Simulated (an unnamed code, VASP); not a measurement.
# CuF in two plane-wave programs, part 2 of 2

One calculation is typed for both programs; each brings its own data sets. How far apart do they land? The cell is generated by rule, not measured, and may not be a known phase. The cell is taken from a series of runs on this material, whose earlier steps may have relaxed, scaled, displaced or heated it; both programs get it as it stands.

VASP 6.6.1 and the unnamed code.

So far: The starting structure; VASP: single point, PBEsol.

The structure was built from a prototype and need not be the compound's stable phase.

## 3. The unnamed code: single point, PBEsol

Level of this step: the unnamed code beside VASP: Kohn-Sham DFT, plane waves, PBEsol (unnamed code).

The unnamed code runs on its default PAW (the set named soft_2) files.

The same cell, functional, mesh and smearing now go to the unnamed code, which takes its cutoff from its data sets.

Contents of input.yaml:

```yaml
crystal:
  lattice:
    - [4.0836402963, -2.3576853681, 0.0]
    - [4.0836355711, 2.3576935525, 0.0]
    - [0.0, 0.0, 6.4699573338]
  atoms:
    - { symbol: Cu, position: [0.3460859715, 0.3205806862, 5.7e-08] }
    - { symbol: Cu, position: [0.6539144809, 0.6666662422, -1.14e-07] }
    - { symbol: Cu, position: [1.02e-08, 0.0127526089, 5.7e-08] }
    - { symbol: Cu, position: [0.3205806952, 0.3460859804, 0.500000057] }
    - { symbol: Cu, position: [0.6794188524, 0.6666670911, 0.499999886] }
    - { symbol: Cu, position: [-1.02e-08, -0.0127526089, 0.500000057] }
    - { symbol: F, position: [0.6666666667, 0.3333333333, 0.274730077] }
    - { symbol: F, position: [0.0, 0.6666666667, 0.2005406321] }
    - { symbol: F, position: [0.3333333333, 0.0, 0.274730188] }
    - { symbol: F, position: [1.0, 0.3333333333, 0.7500000765] }
    - { symbol: F, position: [0.3333333333, 0.6666666667, 0.7499999581] }
    - { symbol: F, position: [0.6666666667, 0.0, 0.7499999654] }
kpoints:
  mp_grid: { grid: [9, 9, 6] }
hamiltonian:
  xc: pbesol
scf:
  occupations: { method: methfessel_paxton, width: 0.2 }
output:
  forces: true
  stress: true
  eigenvalues: true
```

Command:

```
dft run input.yaml --threads 4 --pin off --max-ram 7168MiB --backend cpu --events-out ev --progress --plain --runs-dir out
```

Numbers of over 12 decimals in the logs are rounded to 6 here.

The log of the run:

```text
Warning: the atoms were moved onto the symmetric positions of the space group found under crystal.symmetry.tolerance 1.0e-5 (fractional; no operation is sought that the atoms, as they stand in a round, miss by more than twice it, and no atom is moved by as much as it), and the run uses the moved positions. Before a round's move an operation carried an atom to 3.47e-6 Å from where it should land, the largest such dist [...]
Engine: dft, aarch64-unknown-linux-gnu
Pseudopotentials: kind: paw
Pseudopotential: Cu, paw, valence charge 19, recommended cutoff 420 eV (normal), Cu.paw
Pseudopotential: F, paw, valence charge 7, recommended cutoff 420 eV (normal), F.paw
Functional definition: PBEsol
  exchange = pbesol_x
  correlation = pbesol_c
Crystal: 12 atoms, lattice volume = 124.585 Å³
Basis set: ecut = 420 eV, 2427 PW (Γ), exchange–correlation on 64×64×90 points (8 copies of the dense FFT grid, shifted against one another)
Bands: 94, of which v1, the nominal top of the filled ones, is band 78 counted from 1 (77 counted from 0)
Symmetry: 6 space group operations
Space group: P31m (ITA 157), of the structure as read, at distance tolerance 5.0e-5 Å
k-points: 62 of 486 (time reversal used)
Non-local potential: Cu, projectors of the file, l = 0: 3, l = 1: 2, l = 2: 3, l = 3: 1
Non-local potential: F, projectors of the file, l = 0: 2, l = 1: 2, l = 2: 1
PAW form: soft (Blöchl's): semilocal exchange-correlation on the pseudo side does not see the compensation charge
PAW frozen core: Cu, regenerated for the run's functional, and the local potential with it (the file was generated under x = pbe(κ = 0.804, μ = 0.219515), c = pbe(β = 0.066725))
PAW frozen core: F, regenerated for the run's functional, and the local potential with it (the file was generated under x = pbe(κ = 0.804, μ = 0.219515), c = pbe(β = 0.066725))
PAW one-centre angular grid: Cu, 590 points (default); XC on 64 Gauss nodes
PAW one-centre angular grid: F, 110 points (default); XC on 64 Gauss nodes
Initial density: superposition of atomic densities (neutral atoms: chi_scale 0, normalization atom), corrected by the library's trained network
Initial wavefunctions: pseudopotential atomic-orbital guess
Functional: x = pbesol(κ = 0.804, μ = 0.123457), c = pbesol(β = 0.046)
SCF iter   1: F=—  HF=-44327.705523 eV  |F-HF|=—  |Δ(HF+E_count)|=         —  Δρ=2.26e-2  dr2=3.99e-1  ethr=1.77e-3  ⟨swp⟩=4.5  Hψ=17859  notcnv=0  defer=11
preconditioner: auto → LDOS  [metal: Δε(μ)=0.086 eV  Ē_g=12.394 eV  σ=0.200 eV  W_gap=0.35  n_scr=40 (ndim 8)  ℏωp=34.6 eV  f_vac=0.013  D(μ)=6.48/eV (n_scr^D=54)  β→1.0]
SCF iter   2: F=—  HF=-44328.037862 eV  |F-HF|=—  |Δ(HF+E_count)|=   3.32e-1  S|Δr|=    0.00e0  Δρ=4.82e-2  dr2=1.53e0  ethr=2.56e-4  ⟨swp⟩=2.0  Hψ=12007  notcnv=0  defer=579  recentre
SCF iter   3: F=—  HF=-44327.594065 eV  |F-HF|=—  |Δ(HF+E_count)|=   4.44e-1  S|Δr|=    0.00e0  Δρ=5.20e-3  dr2=2.81e-2  ethr=2.56e-4  ⟨swp⟩=2.0  Hψ=10500  notcnv=0  defer=579
SCF iter   4: F=—  HF=-44327.587084 eV  |F-HF|=—  |Δ(HF+E_count)|=   6.98e-3  S|Δr|=    0.00e0  Δρ=2.70e-3  dr2=6.35e-3  ethr=1.80e-5  ⟨swp⟩=2.3  Hψ=9633  notcnv=0  defer=344
SCF iter   5: F=—  HF=-44327.585865 eV  |F-HF|=—  |Δ(HF+E_count)|=   1.22e-3  S|Δr|=    0.00e0  Δρ=4.43e-4  dr2=1.61e-4  ethr=4.07e-6  ⟨swp⟩=2.0  Hψ=7165  notcnv=0  defer=344
SCF iter   6: F=—  HF=-44327.585851 eV  |F-HF|=—  |Δ(HF+E_count)|=   1.41e-5  S|Δr|=    0.00e0  Δρ=1.24e-4  dr2=1.56e-5  ethr=1.03e-7  ⟨swp⟩=2.0  Hψ=8199  notcnv=0  defer=344
SCF iter   7: F=—  HF=-44327.585830 eV  |F-HF|=—  |Δ(HF+E_count)|=   2.16e-5  S|Δr|=    0.00e0  Δρ=6.35e-5  dr2=6.16e-6  ethr=1.00e-8  ⟨swp⟩=2.0  Hψ=6748  notcnv=0  defer=344
SCF iter   8: F=—  HF=-44327.585829 eV  |F-HF|=—  |Δ(HF+E_count)|=   3.27e-7  S|Δr|=    0.00e0  Δρ=4.96e-5  dr2=3.59e-6  ethr=3.95e-9  ⟨swp⟩=1.0  Hψ=5251  notcnv=0  defer=344
SCF iter   9: F=—  HF=-44327.585829 eV  |F-HF|=—  |Δ(HF+E_count)|=   2.83e-7  S|Δr|=    0.00e0  Δρ=2.28e-5  dr2=1.01e-6  ethr=2.30e-9  ⟨swp⟩=1.0  Hψ=5251  notcnv=0  defer=344
SCF iter  10: F=—  HF=-44327.585829 eV  |F-HF|=—  |Δ(HF+E_count)|=   7.35e-8  S|Δr|=    0.00e0  Δρ=2.10e-5  dr2=3.71e-7  ethr=6.51e-10  ⟨swp⟩=2.1  Hψ=6954  notcnv=0  defer=344
SCF iter  11: F=-44327.585829 eV  HF=-44327.585829 eV  |F-HF|=3.61e-8  |Δ(HF+E_count)|=   5.51e-8  S|Δr|=    0.00e0  Δρ=6.56e-6  dr2=3.23e-8  ethr=6.41e-11  ⟨swp⟩=7.4  Hψ=25318  notcnv=0
SCF 1 converged in 11 iterations: F = -44327.585829 eV  dr2 = 3.23e-8
  greatest PAW one-centre occupation: 1.000 electrons in one spin orbital (limit 2), on the Cu atom at site 4 (counted from 0), in its partial waves of l = 0
SCF converged after 11 iterations
Stability not checked: this state was not tested for a lower state beside it, because cold or Methfessel-Paxton smearing, or corrected tetrahedra, fill the levels in a way that the test cannot read (fill_not_monotonic; see scf.lower_state_search)
Free energy (F): -44327.585829 eV
Harris-Foulkes:  -44327.585829 eV  (|F-HF|=3.61e-8)
Internal energy: -44327.618034 eV  (E = F + TS)
E sigma→0 (E₀):  -44327.593880 eV
Entropy (-TS):   0.032205 eV (2.684 meV/atom)
Fermi energy:    11.217114 eV
Step filling:    the computed levels leave a gap of 0.0025 eV = 0.0 smearing widths at the electron count; against every level under it full and every level over it empty, smearing changes F+E_penalty+E_count by +10.365 meV and its σ→0 estimate by +2.313 meV
--- Per-component energies (eV) ---
  E_band       = -2592.740219
  E_kinetic    = 3033.543744
  E_local      = -29806.698890  (includes V_loc(G=0)·N_el)
  E_nonlocal   = 2902.465451
  E_hartree    = 12905.866787
  E_xc         = -987.495152
  E_vxc        = -1276.744034  (∫ρ·V_xc dr)
  E_paw        = -11009.126007  (= ΣΔE_a)
  E_vpaw       = -3257.053868  (= ΣTr[D̂ρ^β])
  E_aug_tail   = 0.013603  (compensation charges beyond the density's cutoff)
  E_ewald      = -21367.679439
  E_core_change = 1.491869  (= ΣΔE_core)
  E_smearing   = 0.032205  (= −TS)
  E_closure    = 0.000000  (closes the sum)
  Σ components = -44327.585829   (vs F -44327.585829, Δ=0.00e0)
--- Forces (eV/Å), atoms counted from 1 ---
  atom   1  Cu     0.00000033    -0.33378338    -0.16887092
  atom   2  Cu    -0.28906505     0.16689140    -0.16887092
  atom   3  Cu     0.28906472     0.16689198    -0.16887092
  atom   4  Cu    -0.00000016     0.16192556     0.13410178
  atom   5  Cu     0.14023173    -0.08096264     0.13410178
  atom   6  Cu    -0.14023157    -0.08096292     0.13410178
  atom   7  F      0.00000000     0.00000000     0.11288939
  atom   8  F     -0.00000000    -0.00000000    -0.13484763
  atom   9  F      0.00000000     0.00000000     0.11288939
  atom  10  F     -0.03261882    -0.01883253     0.00445329
  atom  11  F      0.03261886    -0.01883246     0.00445329
  atom  12  F     -0.00000004     0.03766499     0.00445329
  max |Σ_I F_I| component: 1.64e-5 eV/Å
--- Stress (GPa, compression-positive) ---
        1.069240       0.000000       0.000000
        0.000000       1.069240      -0.000000
        0.000000      -0.000000       1.166642
  P = ⅓ Tr σ = 1.1017 GPa (11.017 kbar)
--- Band table (eV; the first three rows and the last of 62) ---
  k-point 0: bands = [... 74 lower, 10.7701, 10.9403, 10.9578, 10.9816, 10.9816, 14.2749, 16.4839, 17.8614, ... 12 higher]
  k-point 1: bands = [... 74 lower, 10.7613, 11.0157, 11.0302, 11.0461, 11.0461, 13.7351, 16.9599, 17.7692, ... 12 higher]
  k-point 2: bands = [... 74 lower, 10.9170, 11.1384, 11.1492, 11.1492, 11.1800, 12.7524, 17.3743, 17.6040, ... 12 higher]
  k-point 61: bands = [... 74 lower, 10.8182, 10.9892, 11.0223, 11.0223, 13.0175, 13.0702, 13.0702, 14.7836, ... 12 higher]
```

Run time: 20 s. Hardware: 4 threads of Arm Neoverse V2, shared host; peak memory 0.83 GiB.

The column dr2 measures how far the density is from self-consistency, as an energy; F and HF (Harris–Foulkes) agree once it is small.

The run ends at a pressure of 1.10 GPa, with forces up to 0.37 eV/Å.

## 4. Differences

Known differences besides the potentials themselves: VASP's data sets are picked here by the valence electrons of the unnamed code's; the cutoff is 420 eV in the unnamed code and 700 eV in VASP; the unnamed code makes its cores anew for this functional, VASP keeps those of its PBE data sets. Total energies have different zeros and are not compared.

The two programs side by side:

| quantity | unnamed code | VASP | difference |
| --- | --- | --- | --- |
| pressure (GPa) | 1.10 | -1.76 | +2.87 |

Forces on 9 of the 12 atoms, those with the largest forces and the largest differences (eV/Å; atoms numbered as in POSCAR):

| atom | unnamed code x, y, z | VASP x, y, z |
| --- | --- | --- |
| Cu1 | 0.000, -0.334, -0.169 | 0.000, -0.342, -0.170 |
| Cu2 | -0.289, 0.167, -0.169 | -0.296, 0.171, -0.170 |
| Cu3 | 0.289, 0.167, -0.169 | 0.296, 0.171, -0.170 |
| Cu4 | 0.000, 0.162, 0.134 | 0.000, 0.169, 0.135 |
| Cu5 | 0.140, -0.081, 0.134 | 0.146, -0.084, 0.135 |
| Cu6 | -0.140, -0.081, 0.134 | -0.146, -0.084, 0.135 |
| F7 | 0.000, 0.000, 0.113 | 0.000, 0.000, 0.103 |
| F8 | 0.000, 0.000, -0.135 | 0.000, 0.000, -0.116 |
| F9 | 0.000, 0.000, 0.113 | 0.000, 0.000, 0.103 |

The forces differ by 5.0 meV/Å r.m.s., which is 3.8 % of the r.m.s. force of 0.131 eV/Å (both taken over all components).

## 5. Summary of results

- difference in pressure (single point, PBEsol): 2.9 GPa

What this shows: The difference in pressure is 2.9 GPa (single point, PBEsol), beyond the 1 GPa picked in this series as the mark of a large difference. What causes the difference of the single point, PBEsol pair stays open here. How closely two codes agree says nothing of how well the functional describes the real material.

[Lines on the potential files, build, host, timing and source positions are cut from VASP's logs without a mark.]

[Logs are printed without paths, hosts, clocks, repeated set-up lines and the standing remarks that a program may print on its own settings, such as how far it seeks lower states.]

[Hosts, paths, dates, database ids (printed as entryN), source tags and the programs' standing remarks are cut or masked in the printed files.]

[VASP runs that did not converge can be left out without a line of their own.]
